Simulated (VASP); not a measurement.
An input for the unnamed code (written as the equivalent of a VASP run, and not itself run):

Unnamed-code input:
```yaml
crystal:
  lattice:
    - [1.1333528, -1.9630245, 0.0000000]
    - [1.1333528, 1.9630245, 0.0000000]
    - [0.0000000, 0.0000000, 3.5574885]
  atoms:
    - { symbol: Be, position: [0.3842748, 0.6157252, 0.2500000] }
    - { symbol: Be, position: [0.6666670, 0.3333330, 0.7500000] }
kpoints:
  mp_grid: { grid: [18, 18, 10] }
hamiltonian:
  xc: pbe
  pseudopotentials: { kind: paw }
scf:
  occupations: { method: methfessel_paxton, width: 0.1 }
  max_iter: 100
output: { forces: true, stress: true, eigenvalues: true }
```

### Question
Translate this input to VASP (INCAR, KPOINTS, POSCAR, choice of POTCAR).

### Answer
Several could match; the one computed here: 
KPOINTS:
```
Automatic
0
Gamma
  18 18 10
```

POSCAR:
```
Be
1.0
  1.1333528341  -1.9630245222   0.0000000000
  1.1333528341   1.9630245222   0.0000000000
  0.0000000000   0.0000000000   3.5574884883
Be
2
Cart
  1.1333528341   0.4543428160   0.8893721221
  1.1333528341  -0.6543428161   2.6681163662
```

**INCAR**
```
# general
SYSTEM=Be
PREC  =Accurate
ENCUT =480
LREAL =.FALSE.   # projection in real space or not
LASPH =.TRUE.   # aspherical one-centre terms

# electronic loop
EDIFF =1E-7   # SCF stop (eV)
NELM  =100
ALGO  =Normal

# smearing
ISMEAR=1
SIGMA =0.1

# functional
GGA   =PE   # PBE

# ions
ISIF  =2

# output
LWAVE =.FALSE.
LCHARG=.FALSE.
```

POTCAR, in this order: Be (PBE.64 set). Program: vasp_std.

The two are equivalent in intent, not identical: each code has its own PAW files, so the cut-off isn't converted (ENCUT is set for VASP's; basis.ecutwfc is left out, and the unnamed code then takes the one that its files recommend); the unnamed code stops its SCF on the density residual and VASP on the energy change (EDIFF).

The compound is Be in the hcp structure. This cell was strained or had an atom moved on purpose.
